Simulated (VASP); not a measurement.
Consider the following.

```xyz
2
Lattice="0.0000 3.2300 3.2300 3.2300 0.0000 3.2300 3.2300 3.2300 0.0000" Properties=species:S:1:pos:R:3 pbc="T T T"
Hg     0.0000     0.0000     0.0000
Te     1.6150     1.6150     1.6150
```

All values below come from SCAN meta-GGA, VASP's PBE PAW potentials (set 64) (plane waves; VASP). Settings: 520 eV cut-off, 7×7×7 Γ-centred mesh, Gaussian smearing of 0.050 eV, potentials Hg Te.

**Question.** The ions, cell shape and volume are relaxed. What does this cell relax into?

**Answer.** 
```xyz
2
Lattice="0.0000 3.2433 3.2433 3.2433 0.0000 3.2433 3.2433 3.2433 0.0000" Properties=species:S:1:pos:R:3 pbc="T T T"
Hg     3.2433     0.0000     3.2433
Te     1.6216     1.6216     1.6216
```
Space group F-43m (216), at a tolerance of 0.03 Å.

**Question.** How do energy and volume change from the first to the last step?

**Answer.** The energy (σ→0) changes by -0.7 meV/atom and the volume by +1.2 %, in 3 ionic steps.

```tsv
step	E(σ→0) (eV)	max force (eV/Å)	pressure (GPa)	volume (Å³)
1	-105.7001	0.000	0.62	67.40
2	-105.7013	0.000	-0.22	68.69
3	-105.7016	0.000	0.04	68.23
```

The compound is HgTe in the zinc blende structure. This run relaxes it. Symmetry was kept, so distortions that lower it aren't found.
